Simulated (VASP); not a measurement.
# Dy in VASP: single point with PBE

Aim: the single point of Dy with PBE.

Everything below comes from runs of VASP 6.6.1. Logs are shortened: lines on timing, memory, paths and dates and some standing lists are left out, and cuts for length are marked.

## 1. The cell of the first run

The cell holds a cluster in a box, 1 atom: a = 8.000 Å, b = 8.000 Å, c = 8.000 Å, α = 90.00°, β = 90.00°, γ = 90.00°.

## 2. Single point, PBE

Contents of INCAR:

```
SYSTEM = Dy
PREC = Accurate
ENCUT = 520
EDIFF = 1E-6
ISMEAR = -1
SIGMA = 0.1
LREAL = .False.
LASPH = .True.
NELM = 200
ALGO = Normal
ISIF = 2
LWAVE = .False.
LCHARG = .True.
GGA = PE
LELF = .True.
LVHAR = .True.
NBANDS = 16
GGA_COMPAT = .False.
LMAXMIX = 6
```

Contents of KPOINTS:

```
regular mesh
0
Gamma
  1 1 1
  0 0 0
```

Contents of POSCAR:

```
Dy
1.0
    8.0000000000      0.0000000000      0.0000000000
    0.0000000000      8.0000000000      0.0000000000
    0.0000000000      0.0000000000      8.0000000000
Dy
1
Direct
    0.5100000000      0.5200000000      0.4900000000
```

Potentials or basis: VASP PAW PBE potentials, release 64 (Dy).

Started as:

```console
$ cat potpaw_PBE.64/Dy/POTCAR > POTCAR
$ mpirun -np 1 vasp_gam > vasp.out
```

OUTCAR:

```text
SYSTEM = Dy
   PREC = Accurate
   ENCUT = 520
   EDIFF = 1E-6
   ISMEAR = -1
   LREAL = .False.
   LASPH = .True.
   NELM = 200
   ISIF = 2
   GGA = PE

 ion  position               nearest neighbor table
   1  0.510  0.520  0.490-

  LATTYP: Found a simple cubic cell.
 ALAT       =     8.0000000000

  Lattice vectors:

 A1 = (   8.0000000000,   0.0000000000,   0.0000000000)
 A2 = (   0.0000000000,   8.0000000000,   0.0000000000)
 A3 = (   0.0000000000,   0.0000000000,   8.0000000000)

Analysis of symmetry for initial positions (statically):
=====================================================================
 Subroutine PRICEL returns:
 Original cell was already a primitive cell.

 Routine SETGRP: Setting up the symmetry group for a
 simple cubic supercell.

 Subroutine GETGRP returns: Found 48 space group operations
 (whereof  2 operations were pure point group operations)
 out of a pool of 48 trial point group operations.

The static configuration has the point symmetry C_1h.
 The point group associated with its full space group is O_h .

Analysis of symmetry for dynamics (positions and initial velocities):
=====================================================================
 Subroutine PRICEL returns:
 Original cell was already a primitive cell.

 Routine SETGRP: Setting up the symmetry group for a
 simple cubic supercell.

 Subroutine GETGRP returns: Found 48 space group operations
 (whereof  2 operations were pure point group operations)
 out of a pool of 48 trial point group operations.

The dynamic configuration has the point symmetry C_1h.
 The point group associated with its full space group is O_h .

 Subroutine INISYM returns: Found 48 space group operations
 (whereof  2 operations are pure point group operations),
 and found     1 'primitive' translations

----------------------------------------------------------------------------------------

                                     Primitive cell

  volume of cell :     512.0000

  direct lattice vectors                    reciprocal lattice vectors
     8.000000000  0.000000000  0.000000000     0.125000000  0.000000000  0.000000000
     0.000000000  8.000000000  0.000000000     0.000000000  0.125000000  0.000000000
     0.000000000  0.000000000  8.000000000     0.000000000  0.000000000  0.125000000

  length of vectors
     8.000000000  8.000000000  8.000000000     0.125000000  0.125000000  0.125000000

  position of ions in fractional coordinates (direct lattice)
     0.510000000  0.520000000  0.490000000

  ion indices of the primitive-cell ions
   primitive index   ion index
                 1           1

----------------------------------------------------------------------------------------

 KPOINTS: regular mesh

Automatic generation of k-mesh.
 Grid dimensions read from file:
 generate k-points for:    1    1    1

 Generating k-lattice:

  Cartesian coordinates                     Fractional coordinates (reciprocal lattice)
     0.125000000  0.000000000  0.000000000     1.000000000  0.000000000  0.000000000
     0.000000000  0.125000000  0.000000000     0.000000000  1.000000000  0.000000000
     0.000000000  0.000000000  0.125000000     0.000000000  0.000000000  1.000000000

  Length of vectors
     0.125000000  0.125000000  0.125000000

  Shift w.r.t. Gamma in fractional coordinates (k-lattice)
     0.000000000  0.000000000  0.000000000

 Subroutine IBZKPT returns following result:
 ===========================================

 Found      1 irreducible k-points:

 Following reciprocal coordinates:
            Coordinates               Weight
  0.000000  0.000000  0.000000      1.000000
   k-points           NKPTS =      1   k-points in BZ     NKDIM =      1   number of bands    NBANDS=     16
   number of dos      NEDOS =    301   number of ions     NIONS =      1
   total plane-waves  NPLWV = 216000
   dimension x,y,z NGX =    60 NGY =   60 NGZ =   60
   dimension x,y,z NGXF=   120 NGYF=  120 NGZF=  120
   ions per type =               1
   NGX,Y,Z   is equivalent  to a cutoff of  12.47, 12.47, 12.47 a.u.
   NGXF,Y,Z  is equivalent  to a cutoff of  24.94, 24.94, 24.94 a.u.
 SYSTEM =  Dy
   PREC   = accura    normal or accurate (medium, high low for compatibility)
   ISTART =      0    job   : 0-new  1-cont  2-samecut
   ICHARG =      2    charge: 1-file 2-atom 10-const
   ISPIN  =      1    spin polarized calculation?
   LNONCOLLINEAR =      F non collinear calculations
   LSORBIT =      F    spin-orbit coupling
   LASPH  =      T    aspherical Exc in radial PAW
   ENCUT  =  520.0 eV  38.22 Ry    6.18 a.u.  14.87 14.87 14.87*2*pi/ulx,y,z
   NELM   =    200;   NELMIN=  2; NELMDL= -5     # of ELM steps
   EDIFF  = 0.1E-05   stopping-criterion for ELM
   LREAL  =      F    real-space projection
   EDIFFG = 0.1E-04   stopping-criterion for IOM
   NSW    =      0    number of steps for IOM
   IBRION =     -1    ionic relax: 0-MD 1-quasi-New 2-CG
   NFREE  =      0    steps in history (QN), initial steepest desc. (CG)
   ISIF   =      2    stress and relaxation
   ISYM   =      2    0-nonsym 1-usesym 2-fastsym
   POTIM  = 0.5000    time-step for ionic-motion
   TEBEG  =    0.0;   TEEND  =   0.0 temperature during run
   PSTRESS=    0.0 pullay stress
   NELECT =      20.0000    total number of electrons
   NUPDOWN=      -1.0000    fix difference up-down
   EMIN   =  10.00;   EMAX   =-10.00  energy-range for DOS
   EFERMI =   0.00;   METHOD = LEGACY
   ISMEAR =    -1;   SIGMA  =   0.10  broadening in eV -4-tet -1-fermi 0-gaus
   EFERMI_NEDOS =   21; number of points for ismear=-14 and -15
   IALGO  =     38    algorithm
   IMIX   =      4    mixing-type and parameters
     AMIX     =   0.40;   BMIX     =  1.00
     AMIX_MAG =   1.60;   BMIX_MAG =  1.00
  volume/ion in A,a.u.               =     512.00      3455.15
  Fermi-wavevector in a.u.,A,eV,Ry     =   0.555471  1.049688  4.198053  0.308548
  Thomas-Fermi vector in A             =   1.589222
   LORBIT       =      0    0 simple, 1 ext, 2 COOP (PROOUT), +10 PAW based schemes
   GGA     = PE    functional components
   LHFCALC =     F    Hartree Fock is set to
   AEXX    =    0.0000 exact exchange contribution
   IVDW    =     0    specifies the selected vdW correction
   LEPSILON=     F    determine dielectric tensor
   LRPA    =     F    only Hartree local field effects (RPA)
 non-spin polarized calculation
  energy-cutoff  :      520.00
  volume of cell :      512.00
 maximum number of plane-waves:      6903
 NGX is ok and might be reduce to    60
   NGX = 29   NGY = 29   NGZ = 29

 number of electron      20.0000001 magnetization

 Free energy of the ion-electron system (eV)
  ---------------------------------------------------
  ext. energy  EPLUGINS =         0.00000000
  ---------------------------------------------------
  free energy    TOTEN  =        -2.66298899 eV

  energy without entropy =       -1.82488383  energy(sigma->0) =       -2.24393641

 E-fermi :  -2.6933     XC(G=0):  -2.3777

 val. band max:       -2.7847772893   @ k =   0.0000   0.0000   0.0000
 cond. band min:      -1.0037303819   @ k =   0.0000   0.0000   0.0000
 fundamental gap:      1.7810469074
 Fermi energy:        -2.6932992827

 k-point     1 :       0.0000    0.0000    0.0000
  band No.  band energies     occupation
      1     -48.7522      2.00000
      2     -25.1718      2.00000
      3     -25.1718      2.00000
      4     -25.1718      2.00000
      5      -3.4964      1.99935
      6      -2.7851      1.42941
[... 8 lines left out ...]
     15      -0.7715      0.00000
     16      -0.7715      0.00000

------------------------ aborting loop because EDIFF is reached ----------------------------------------

  FORCE on cell =-STRESS in cart. coord.  units (eV):
  Direction    XX          YY          ZZ          XY          YZ          ZX
  --------------------------------------------------------------------------------------
  -------------------------------------------------------------------------------------
  Total       -0.7267205     -0.7267205     -0.7267205      0.0000000     -0.0000000      0.0000000
  in kB       -2.2740921     -2.2740921     -2.2740921      0.0000000     -0.0000000      0.0000000
  external PRESSURE =      -2.2740921 kB  Pullay stress =       0.0000000 kB

 VOLUME and BASIS-vectors are now :
 -----------------------------------------------------------------------------
  energy-cutoff  :      520.00
  volume of cell :      512.00
      direct lattice vectors                 reciprocal lattice vectors
     8.000000000  0.000000000  0.000000000     0.125000000  0.000000000  0.000000000
     0.000000000  8.000000000  0.000000000     0.000000000  0.125000000  0.000000000
     0.000000000  0.000000000  8.000000000     0.000000000  0.000000000  0.125000000

 POSITION                                       TOTAL-FORCE (eV/Angst)
 -----------------------------------------------------------------------------------
      4.08000      4.16000      3.92000         0.000000      0.000000     -0.000000
 -----------------------------------------------------------------------------------
    total drift:                                0.000134      0.000058     -0.000132

  FREE ENERGIE OF THE ION-ELECTRON SYSTEM (eV)
  ---------------------------------------------------
  free  energy   TOTEN  =        -2.6629889859 eV

  energy  without entropy=       -1.8248838262  energy(sigma->0) =       -2.24393641
```

It took 3.5 min on 1 thread of Intel Xeon 8259CL, shared host; peak memory 0.48 GiB.

What came out:

- Free energy: -2.6630 eV
- Gap between the frontier levels: zero (filled and empty bands touch)

Levels at points of the mesh, in eV from the Fermi level:
```csv
k point,band 9,band 10,band 11,band 12,band 13,band 14,band 15,band 16
"(0.00, 0.00, 0.00)",-0.09,-0.09,-0.09,-0.09,1.69,1.69,1.92,1.92
```

Caveat: spin-orbit coupling is left out, which moves the levels of the heavy elements. Spin polarisation is off, so any magnetic state and its effect on volume and gap are missing.
